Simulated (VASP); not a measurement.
Computed with HSE06 screened hybrid, VASP's PBE PAW potentials (set 64) (plane waves; VASP 6.6.1).

VASP input:

**POSCAR**
```
CdIn2O4
1
    0.0000000000     4.6110200000     4.6110200000
    4.6110200000     0.0000000000     4.6110200000
    4.6110200000     4.6110200000     0.0000000000
Cd In O
2 4 8
Direct
  0.2485450000   0.2509750000   0.2502540000
  0.0025040000   0.0083170000  -0.0016040000
  0.1211100000   0.6243090000   0.6279220000
  0.6245860000   0.6298500000   0.1235800000
  0.6223800000   0.1274830000   0.6241170000
  0.6255350000   0.6246760000   0.6240770000
  0.8632840000   0.8604760000   0.8617100000
  0.8344120000   0.3915460000   0.3858840000
  0.8619420000   0.8595370000   0.4207730000
  0.3931250000   0.8281220000   0.3946680000
  0.4119230000   0.8638520000   0.8581460000
  0.3869610000   0.3873380000   0.3814050000
  0.8670010000   0.4107220000   0.8595550000
  0.3866890000   0.3827970000   0.8395120000
```

INCAR:
```
AEXX  =  0.25
ALGO  =  Normal
EDIFF  =  1E-6
ENCUT  =  400
GGA  =  PE
HFSCREEN  =  0.2
ISIF  =  2
ISMEAR  =  0
ISYM  =  3
LASPH  =  .True.
LCHARG  =  .False.
LHFCALC  =  .True.
LMAXMIX  =  4
LREAL  =  Auto
LWAVE  =  .False.
NELM  =  100
PREC  =  Accurate
PRECFOCK  =  Fast
SIGMA  =  0.01
SYSTEM  =  CdIn2O4
```

### KPOINTS
```
Automatic mesh
0
Gamma
2 2 2
0 0 0
```

POTCAR, in this order: Cd In_d O (PBE.64 set). Program: vasp_std.

Output

OSZICAR:
```
       N       E                     dE             d eps       ncg     rms          rms(c)
DAV:   1    -0.463192815566E+04   -0.46319E+04   -0.51348E+04  1232   0.195E+03
DAV:   2    -0.609084160612E+04   -0.14589E+04   -0.14008E+04  1296   0.612E+02
DAV:   3    -0.639207389078E+04   -0.30123E+03   -0.29093E+03  1278   0.248E+02
DAV:   4    -0.641653402098E+04   -0.24460E+02   -0.24083E+02  1432   0.752E+01
DAV:   5    -0.107705045090E+03    0.63088E+04   -0.52066E+01  1536   0.847E+01    0.304E+01
DAV:   6    -0.885851598186E+02    0.19120E+02   -0.53417E+01  2088   0.583E+01    0.290E+01
DAV:   7    -0.916253382070E+02   -0.30402E+01   -0.16194E+01  1382   0.184E+01    0.135E+01
DAV:   8    -0.910742650506E+02    0.55107E+00   -0.11587E+00  1600   0.933E+00    0.497E+00
DAV:   9    -0.910078501218E+02    0.66415E-01   -0.69592E-01  1704   0.386E+00    0.224E+00
DAV:  10    -0.910047576486E+02    0.30925E-02   -0.36306E-02  1704   0.162E+00    0.157E+00
DAV:  11    -0.909963013262E+02    0.84563E-02   -0.16036E-02  1784   0.934E-01    0.114E+00
DAV:  12    -0.909963550822E+02   -0.53756E-04   -0.55389E-03  1472   0.380E-01    0.643E-01
DAV:  13    -0.909962797824E+02    0.75300E-04   -0.69650E-04  1588   0.194E-01    0.363E-01
DAV:  14    -0.909963647004E+02   -0.84918E-04   -0.28721E-04  1388   0.879E-02    0.219E-01
DAV:  15    -0.909964407898E+02   -0.76089E-04   -0.64720E-05  1536   0.501E-02    0.143E-01
DAV:  16    -0.909964881480E+02   -0.47358E-04   -0.35381E-05  1468   0.331E-02    0.941E-02
DAV:  17    -0.909965164483E+02   -0.28300E-04   -0.13986E-05  1272   0.192E-02    0.600E-02
DAV:  18    -0.909965312732E+02   -0.14825E-04   -0.50585E-06  1220   0.116E-02    0.380E-02
DAV:  19    -0.909965387540E+02   -0.74808E-05   -0.20931E-06  1004   0.772E-03    0.239E-02
DAV:  20    -0.909965424866E+02   -0.37326E-05   -0.10387E-06   944   0.571E-03    0.153E-02
DAV:  21    -0.909965443567E+02   -0.18701E-05   -0.53724E-07   876   0.472E-03    0.979E-03
DAV:  22    -0.909965452902E+02   -0.93343E-06   -0.31664E-07   812   0.361E-03
   1 F= -.90996545E+02 E0= -.90996545E+02  d E =-.661200E-54
```

File OUTCAR:
```
------------------------ aborting loop because EDIFF is reached ----------------------------------------
  FORCE on cell =-STRESS in cart. coord.  units (eV):
  Direction    XX          YY          ZZ          XY          YZ          ZX
  --------------------------------------------------------------------------------------
  Total       -5.4830735     -5.3065450     -5.7088028     -0.3837069     -0.0962864      0.0266012
  in kB      -44.8036748    -43.3612129    -46.6481701     -3.1353728     -0.7867824      0.2173656
  external PRESSURE =     -44.9376859 kB  Pullay stress =       0.0000000 kB
  volume of cell :      196.07
      direct lattice vectors                 reciprocal lattice vectors
     0.000000000  4.611020000  4.611020000    -0.108435878  0.108435878  0.108435878
     4.611020000  0.000000000  4.611020000     0.108435878 -0.108435878  0.108435878
     4.611020000  4.611020000  0.000000000     0.108435878  0.108435878 -0.108435878
 POSITION                                       TOTAL-FORCE (eV/Angst)
 -----------------------------------------------------------------------------------
      2.31118      2.29997      2.30330        -0.144961      0.046676     -0.235791
      4.64197      4.61517      0.04990        -0.201325      0.119993     -0.580380
      5.77406      3.45380      3.43714        -0.308135      0.302893      0.375058
      3.47408      3.44981      5.78423        -0.148006     -0.063456     -0.263107
      3.46564      5.74762      3.45763        -0.097887      0.009389      0.038045
      5.75803      5.76199      5.76475         0.077361      0.247497     -0.150288
      7.94103      7.95398      7.94829         0.186933     -0.084362      0.012138
      3.58475      5.62681      5.65292        -0.039755      0.000789     -0.251809
      5.90354      5.91462      7.93777        -0.105653     -0.276859      0.172558
      5.63831      3.63253      5.63119         0.040322     -0.535280     -0.055350
      7.94017      5.85631      5.88262        -0.089751      0.438021      0.149668
      3.54469      3.54295      3.57031         0.499604      0.455253      0.434668
      5.85727      7.96118      5.89161         0.532287     -0.410334      0.073498
      5.63609      5.65404      3.54812        -0.201037     -0.250218      0.281090
 -----------------------------------------------------------------------------------
    total drift:                               -0.002029     -0.000488      0.000508
  FREE ENERGIE OF THE ION-ELECTRON SYSTEM (eV)
  ---------------------------------------------------
  free  energy   TOTEN  =       -90.9965452902 eV

  energy  without entropy=      -90.9965452902  energy(sigma->0) =      -90.99654529

  exchange ACFDT corr.  =         0.00000000  see jH, gK, PRB 81, 115126
```
(Selected blocks of OUTCAR.)

At this cut-off the stress carries a Pulay error, which pulls relaxed volumes low.

The structure comes from a computed database's CdIn2O4 entry; how it stands against other phases isn't given here. The cell was not relaxed at this level, atoms are displaced from their ideal sites. The k-mesh is coarse (spacing up to 0.59 per Å, 2π included), so the numbers may not be converged in it.
